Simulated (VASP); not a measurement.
# LiMg3 (Pm-3m) in VASP: a series of runs, part 2 of 2

VASP 6.6.1. The steps go on from the part before.

**4. Single point, PBEsol**

This run uses another cell than the first one, of 21.57 Å³/atom.

Input file INCAR:

```
  PREC = Accurate
  ENCUT = 750
  EDIFF = 1E-6
  ISMEAR = -1
  SIGMA = 0.1
  LREAL = F
  LASPH = T
  NELM = 120
  ALGO = Normal
  ISIF = 2
  LWAVE = F
  LCHARG = T
  GGA = PS
  LELF = T
  LVHAR = T
  NBANDS = 12
  GGA_COMPAT = F
```

Input file KPOINTS:

```
Automatic mesh
0
Gamma
  6 6 6
```

Input file POSCAR:

```
LiMg3
1.0
    4.4186498374      0.0000000000      0.0000000000
    0.0000000000      4.4186498374      0.0000000000
    0.0000000000      0.0000000000      4.4186498374
Li Mg
1 3
Direct
    0.0000000000      0.0000000000      0.0000000000
    0.0000000000      0.5000000000      0.5000000000
    0.5000000000      0.0000000000      0.5000000000
    0.5000000000      0.5000000000      0.0000000000
```

Potentials or basis: VASP PAW PBE potentials, release 64 (Li_sv, Mg).

Launch:

```console
cat potpaw_PBE.64/Li_sv/POTCAR potpaw_PBE.64/Mg/POTCAR > POTCAR
mpirun -np 1 vasp_std > vasp.out
```

OUTCAR:

```text
PREC = Accurate
   ENCUT = 750
   EDIFF = 1E-6
   ISMEAR = -1
   LREAL = F
   LASPH = T
   NELM = 120
   ISIF = 2
   GGA = PS

 ion  position               nearest neighbor table
   1  0.000  0.000  0.000-   2 3.12   3 3.12   4 3.12   2 3.12   3 3.12   2 3.12   4 3.12   2 3.12
                             3 3.12   4 3.12   3 3.12   4 3.12
   2  0.000  0.500  0.500-   1 3.12   3 3.12   4 3.12   1 3.12   4 3.12   1 3.12   3 3.12   1 3.12
                             3 3.12   4 3.12   4 3.12   3 3.12
   3  0.500  0.000  0.500-   1 3.12   2 3.12   4 3.12   1 3.12   4 3.12   2 3.12   4 3.12   4 3.12
                             1 3.12   2 3.12   1 3.12   2 3.12
   4  0.500  0.500  0.000-   1 3.12   2 3.12   3 3.12   2 3.12   3 3.12   1 3.12   3 3.12   3 3.12
                             1 3.12   2 3.12   2 3.12   1 3.12

  LATTYP: Found a simple cubic cell.
 ALAT       =     4.4186498374

  Lattice vectors:

 A1 = (   4.4186498374,   0.0000000000,   0.0000000000)
 A2 = (   0.0000000000,   4.4186498374,   0.0000000000)
 A3 = (   0.0000000000,   0.0000000000,   4.4186498374)

Analysis of symmetry for initial positions (statically):
=====================================================================
 Subroutine PRICEL returns:
 Original cell was already a primitive cell.

 Routine SETGRP: Setting up the symmetry group for a
 simple cubic supercell.

 Subroutine GETGRP returns: Found 48 space group operations
 (whereof 48 operations were pure point group operations)
 out of a pool of 48 trial point group operations.

The static configuration has the point symmetry O_h .

Analysis of symmetry for dynamics (positions and initial velocities):
=====================================================================
 Subroutine PRICEL returns:
 Original cell was already a primitive cell.

 Routine SETGRP: Setting up the symmetry group for a
 simple cubic supercell.

 Subroutine GETGRP returns: Found 48 space group operations
 (whereof 48 operations were pure point group operations)
 out of a pool of 48 trial point group operations.

The dynamic configuration has the point symmetry O_h .

 Subroutine INISYM returns: Found 48 space group operations
 (whereof 48 operations are pure point group operations),
 and found     1 'primitive' translations

----------------------------------------------------------------------------------------

                                     Primitive cell

  volume of cell :      86.2718

  direct lattice vectors                    reciprocal lattice vectors
     4.418649837  0.000000000  0.000000000     0.226313475  0.000000000  0.000000000
     0.000000000  4.418649837  0.000000000     0.000000000  0.226313475  0.000000000
     0.000000000  0.000000000  4.418649837     0.000000000  0.000000000  0.226313475

  length of vectors
     4.418649837  4.418649837  4.418649837     0.226313475  0.226313475  0.226313475

  position of ions in fractional coordinates (direct lattice)
     0.000000000  0.000000000  0.000000000
     0.000000000  0.500000000  0.500000000
     0.500000000  0.000000000  0.500000000
     0.500000000  0.500000000  0.000000000

  ion indices of the primitive-cell ions
   primitive index   ion index
                 1           1
[... 52 lines left out ...]
   k-points           NKPTS =     20   k-points in BZ     NKDIM =     20   number of bands    NBANDS=     12
   number of dos      NEDOS =    301   number of ions     NIONS =      4
   total plane-waves  NPLWV =  64000
   dimension x,y,z NGX =    40 NGY =   40 NGZ =   40
   dimension x,y,z NGXF=    80 NGYF=   80 NGZF=   80
   ions per type =               1   3
   NGX,Y,Z   is equivalent  to a cutoff of  15.05, 15.05, 15.05 a.u.
   NGXF,Y,Z  is equivalent  to a cutoff of  30.10, 30.10, 30.10 a.u.
 SYSTEM =  unknown system
   PREC   = accura    normal or accurate (medium, high low for compatibility)
   ISTART =      0    job   : 0-new  1-cont  2-samecut
   ICHARG =      2    charge: 1-file 2-atom 10-const
   ISPIN  =      1    spin polarized calculation?
   LNONCOLLINEAR =      F non collinear calculations
   LSORBIT =      F    spin-orbit coupling
   LASPH  =      T    aspherical Exc in radial PAW
   ENCUT  =  750.0 eV  55.12 Ry    7.42 a.u.   9.87  9.87  9.87*2*pi/ulx,y,z
   NELM   =    120;   NELMIN=  2; NELMDL= -5     # of ELM steps
   EDIFF  = 0.1E-05   stopping-criterion for ELM
   LREAL  =      F    real-space projection
   EDIFFG = 0.1E-04   stopping-criterion for IOM
   NSW    =      0    number of steps for IOM
   IBRION =     -1    ionic relax: 0-MD 1-quasi-New 2-CG
   NFREE  =      0    steps in history (QN), initial steepest desc. (CG)
   ISIF   =      2    stress and relaxation
   ISYM   =      2    0-nonsym 1-usesym 2-fastsym
   POTIM  = 0.5000    time-step for ionic-motion
   TEBEG  =    0.0;   TEEND  =   0.0 temperature during run
   PSTRESS=    0.0 pullay stress
   NELECT =       9.0000    total number of electrons
   NUPDOWN=      -1.0000    fix difference up-down
   EMIN   =  10.00;   EMAX   =-10.00  energy-range for DOS
   EFERMI =   0.00;   METHOD = LEGACY
   ISMEAR =    -1;   SIGMA  =   0.10  broadening in eV -4-tet -1-fermi 0-gaus
   EFERMI_NEDOS =   21; number of points for ismear=-14 and -15
   IALGO  =     38    algorithm
   IMIX   =      4    mixing-type and parameters
     AMIX     =   0.40;   BMIX     =  1.00
     AMIX_MAG =   1.60;   BMIX_MAG =  1.00
  volume/ion in A,a.u.               =      21.57       145.55
  Fermi-wavevector in a.u.,A,eV,Ry     =   0.770666  1.456347  8.080851  0.593926
  Thomas-Fermi vector in A             =   1.871918
   LORBIT       =      0    0 simple, 1 ext, 2 COOP (PROOUT), +10 PAW based schemes
   GGA     = PS    functional components
   LHFCALC =     F    Hartree Fock is set to
   AEXX    =    0.0000 exact exchange contribution
   IVDW    =     0    specifies the selected vdW correction
   LEPSILON=     F    determine dielectric tensor
   LRPA    =     F    only Hartree local field effects (RPA)
 non-spin polarized calculation
  energy-cutoff  :      750.00
  volume of cell :       86.27
 maximum number of plane-waves:      4068
 NGX is ok and might be reduce to    40
   NGX = 19   NGY = 19   NGZ = 19

 number of electron       8.9999996 magnetization

 Free energy of the ion-electron system (eV)
  ---------------------------------------------------
  ext. energy  EPLUGINS =         0.00000000
  ---------------------------------------------------
  free energy    TOTEN  =        -7.26302775 eV

  energy without entropy =       -7.21999884  energy(sigma->0) =       -7.24151330

 E-fermi :   2.2476     XC(G=0):  -8.3100

 val. band max:        2.0986057648   @ k =   0.3333   0.3333   0.1667
 cond. band min:       2.3067932574   @ k =   0.3333   0.3333   0.0000
 fundamental gap:      0.2081874926
 Fermi energy:         2.2476258669

 k-point     1 :       0.0000    0.0000    0.0000
  band No.  band energies     occupation
      1     -43.4317      2.00000
      2      -4.1629      2.00000
      3       2.4528      0.22768
      4       2.4528      0.22768
      5       2.4528      0.22768
      6       3.7408      0.00000
      7       3.7408      0.00000
      8       4.3156      0.00000
      9       9.2884      0.00000
     10       9.2884      0.00000
     11       9.2886      0.00000
     12       9.5986      0.00000
[... 271 lines left out ...]
 k-point    20 :       0.5000    0.5000    0.5000
  band No.  band energies     occupation
      1     -43.4315      2.00000
      2       0.5198      2.00000
      3       1.0381      1.99999
      4       1.0381      1.99999
      5       1.0381      1.99999
      6       1.3531      1.99974
      7       1.3531      1.99974
      8       1.3531      1.99974
      9       3.5500      0.00000
     10      14.1441      0.00000
     11      14.1629      0.00000
     12      14.1642      0.00000

------------------------ aborting loop because EDIFF is reached ----------------------------------------

  FORCE on cell =-STRESS in cart. coord.  units (eV):
  Direction    XX          YY          ZZ          XY          YZ          ZX
  --------------------------------------------------------------------------------------
  -------------------------------------------------------------------------------------
  Total       -0.0241365     -0.0241365     -0.0241365     -0.0000000     -0.0000000     -0.0000000
  in kB       -0.4482452     -0.4482452     -0.4482452     -0.0000000     -0.0000000     -0.0000000
  external PRESSURE =      -0.4482452 kB  Pullay stress =       0.0000000 kB

 VOLUME and BASIS-vectors are now :
 -----------------------------------------------------------------------------
  energy-cutoff  :      750.00
  volume of cell :       86.27
      direct lattice vectors                 reciprocal lattice vectors
     4.418649837  0.000000000  0.000000000     0.226313475  0.000000000  0.000000000
     0.000000000  4.418649837  0.000000000     0.000000000  0.226313475  0.000000000
     0.000000000  0.000000000  4.418649837     0.000000000  0.000000000  0.226313475

 POSITION                                       TOTAL-FORCE (eV/Angst)
 -----------------------------------------------------------------------------------
      0.00000      0.00000      0.00000         0.000000      0.000000      0.000000
      0.00000      2.20932      2.20932         0.000000      0.000000      0.000000
      2.20932      0.00000      2.20932         0.000000      0.000000      0.000000
      2.20932      2.20932      0.00000         0.000000      0.000000      0.000000
 -----------------------------------------------------------------------------------
    total drift:                               -0.000000     -0.000000      0.000000

  FREE ENERGIE OF THE ION-ELECTRON SYSTEM (eV)
  ---------------------------------------------------
  free  energy   TOTEN  =        -7.2630277520 eV

  energy  without entropy=       -7.2199988420  energy(sigma->0) =       -7.24151330
```

stdout:

```text
POSCAR found type information on POSCAR LiMg
 POSCAR found :  2 types and       4 ions
 scaLAPACK will be used
 -----------------------------------------------------------------------------
|                                                                             |
|                                                                             |
|     You enforced a specific xc type in the INCAR file but a different       |
|     I HOPE YOU KNOW WHAT YOU ARE DOING!                                     |
|                                                                             |
 -----------------------------------------------------------------------------

 LDA part: xc-table for (Slater+PW92), standard interpolation
 POSCAR, INCAR and KPOINTS ok, starting setup
 FFT: planning ... GRIDC
 FFT: planning ... GRID_SOFT
 FFT: planning ... GRID
 WAVECAR not read
 entering main loop
```

Wall time 20 s (1 thread of Intel Xeon 8481C, shared host); peak memory 0.25 GiB.

Results:

| Quantity | Value |
| --- | --- |
| Free energy | -7.2630 eV |
| Pressure | 0.0 GPa |
| Band gap on the k mesh | zero (an odd number of electrons rules out a gap without spin polarisation) |

Caveat: the PAW data sets were made with another functional, which shifts forces and pressure a little.

**5. The runs side by side**

```csv
cell,k mesh,gap on the mesh (eV),pressure (GPa)
"a = 3.826 Å, 4 atoms, atomic positions A",6 × 6 × 6,none,30.4
"a = 3.951 Å, 4 atoms, atomic positions B",5 × 5 × 5,none,45.2
"a = 4.419 Å, 4 atoms, atomic positions A",6 × 6 × 6,none,0.0
```

Alike in all rows: task single point; level PBEsol; potentials or basis VASP PAW PBE potentials, release 64 (Li_sv, Mg); no spin polarisation; cutoff (eV) 750; smearing fermi-dirac 0.1 eV.

Caveats: the PAW data sets were made with another functional, which shifts forces and pressure a little; the cell stands under pressure (at least some runs).

Absolute energies hang on the potentials; compare differences alone.

The gap in the log of VASP goes by the Fermi energy; the results here count the filled bands.